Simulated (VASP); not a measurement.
These are PBE GGA, VASP's PBE PAW potentials (set 64) (plane waves; VASP) values and carry that method's errors.

VASP ran on this input.

### INCAR
```
! general
SYSTEM  = CdI2
PREC    = Accurate
ENCUT   = 480
LREAL   = .False.
LASPH   = .True.

! electronic loop
EDIFF   = 1E-7
NELM    = 100
ALGO    = Normal
LMAXMIX = 4

! smearing
ISMEAR  = 0
SIGMA   = 0.05

! functional
GGA     = PE

! ions
IBRION  = 2
NSW     = 40
ISIF    = 3
EDIFFG  = -0.01
PSTRESS = 100

! output
LWAVE   = .False.
LCHARG  = .False.
```

KPOINTS:
```
kpoints
0
Gamma
6 6 4
0 0 0
```

### POSCAR
```
CdI2
1
    1.9969891151    -3.4588878863     0.0000000000
    1.9969891151     3.4588878863    -0.0000000000
   -0.0000000000    -0.0000000000     6.2581194089
Cd I
1 2
Direct
  0.0000000000   0.0000000000   0.0000000000
  0.3333330000   0.6666670000   0.2786958181
  0.6666670000   0.3333330000   0.7213041819
```

POTCAR, in this order: Cd I (PBE.64 set). Program: vasp_std.

Output

### OSZICAR
```
       N       E                     dE             d eps       ncg     rms          rms(c)
DAV:   1     0.161967749096E+03    0.16197E+03   -0.11662E+04   824   0.126E+03
DAV:   2     0.329078341101E+01   -0.15868E+03   -0.15559E+03  1017   0.283E+02
DAV:   3    -0.503067748822E+01   -0.83215E+01   -0.83059E+01   969   0.657E+01
DAV:   4    -0.513995250252E+01   -0.10928E+00   -0.10925E+00  1165   0.702E+00
DAV:   5    -0.514139031616E+01   -0.14378E-02   -0.14378E-02  1043   0.648E-01    0.957E+00
DAV:   6    -0.488716057948E+01    0.25423E+00   -0.64211E-01   891   0.945E+00    0.728E+00
DAV:   7    -0.487470421793E+01    0.12456E-01   -0.29991E-01   929   0.380E+00    0.167E+00
DAV:   8    -0.487056659825E+01    0.41376E-02   -0.47542E-02   848   0.268E+00    0.584E-01
DAV:   9    -0.487047265726E+01    0.93941E-04   -0.42010E-03   934   0.684E-01    0.205E-01
DAV:  10    -0.487052349973E+01   -0.50842E-04   -0.26532E-04   915   0.190E-01    0.471E-02
DAV:  11    -0.487052820603E+01   -0.47063E-05   -0.13736E-05  1061   0.313E-02    0.200E-02
DAV:  12    -0.487053198728E+01   -0.37813E-05   -0.44009E-06   888   0.165E-02    0.639E-03
DAV:  13    -0.487053181814E+01    0.16914E-06   -0.66958E-07   939   0.606E-03    0.200E-03
DAV:  14    -0.487053170524E+01    0.11290E-06   -0.14717E-07   778   0.301E-03    0.104E-03
DAV:  15    -0.487053170272E+01    0.25184E-08   -0.10656E-08   465   0.995E-04
   1 F= 0.52551179E+00 E0= 0.52551179E+00  d E =0.525512E+00
```

**OUTCAR**
```
------------------------ aborting loop because EDIFF is reached ----------------------------------------
  FORCE on cell =-STRESS in cart. coord.  units (eV):
  Direction    XX          YY          ZZ          XY          YZ          ZX
  --------------------------------------------------------------------------------------
  Total        5.4019796      5.4019836      5.4074096      0.0000000      0.0000000     -0.0000000
  in kB      100.1100079    100.1100818    100.2106371      0.0000000      0.0000000     -0.0000000
  external PRESSURE =       0.1435756 kB  Pullay stress =     100.0000000 kB
  volume of cell :       86.45
      direct lattice vectors                 reciprocal lattice vectors
     1.996989115 -3.458887886  0.000000000     0.250376928 -0.144555133  0.000000000
     1.996989115  3.458887886  0.000000000     0.250376928  0.144555133  0.000000000
     0.000000000  0.000000000  6.258119409     0.000000000  0.000000000  0.159792413
  FREE ENERGIE OF THE ION-ELECTRON SYSTEM (eV)
  ---------------------------------------------------
  free  energy   TOTEN  =        -4.8705317027 eV

  energy  without entropy=       -4.8705317027  energy(sigma->0) =       -4.87053170
  enthalpy is  TOTEN    =         0.5255117943 eV   P V=        5.3960434970

 reached required accuracy - stopping structural energy minimisation
```
(Selected blocks of OUTCAR.)

OUTCAR:
```
 val. band max:        4.4952651235   @ k =   0.1667   0.0000   0.0000

 cond. band min:       6.3284911898   @ k =   0.3333   0.3333   0.0000


 Fermi energy:         4.7774999858

 k-point     1 :       0.0000    0.0000    0.0000
  band No.  band energies     occupation
      1      -8.8382      2.00000
      2      -7.5346      2.00000
      3      -3.6623      2.00000
      4      -3.6623      2.00000
      5      -3.5720      2.00000
      6      -3.4066      2.00000
      7      -3.4066      2.00000
      8      -0.7025      2.00000
      9       3.9717      2.00000
     10       3.9718      2.00000
     11       4.0638      2.00000
     12       4.0638      2.00000
     13       4.3340      2.00000
     14       7.2035      0.00000
     15       8.7671      0.00000
     16      10.9307      0.00000
     17      10.9307      0.00000

 k-point     2 :       0.1667    0.0000    0.0000
  band No.  band energies     occupation
      1      -8.6381      2.00000
      2      -7.5115      2.00000
      3      -3.6342      2.00000
      4      -3.5922      2.00000
      5      -3.5114      2.00000
      6      -3.4132      2.00000
      7      -3.3994      2.00000
      8      -0.4718      2.00000
      9       2.3145      2.00000
     10       3.0954      2.00000
     11       3.2597      2.00000
     12       4.3698      2.00000
     13       4.4953      2.00000
     14       8.1572      0.00000
     15       9.5157      0.00000
     16      10.2608      0.00000
     17      11.1172      0.00000

 k-point     3 :       0.3333    0.0000    0.0000
  band No.  band energies     occupation
      1      -8.1453      2.00000
      2      -7.4995      2.00000
      3      -3.6114      2.00000
      4      -3.5477      2.00000
      5      -3.4488      2.00000
      6      -3.3452      2.00000
      7      -3.2864      2.00000
      8       0.0158      2.00000
      9       0.8801      2.00000
     10       1.5976      2.00000
     11       2.5424      2.00000
...
```

Without a dispersion term in the relaxation, distances and binding between the weakly bound layers, chains or molecules are unreliable, and so is what depends on them. Unless said otherwise, spin-orbit coupling is left out, though it shifts the bands of the heavy elements here.

The compound is CdI2 in the 1T layered structure. It was relaxed first under an external pressure of 10 GPa.
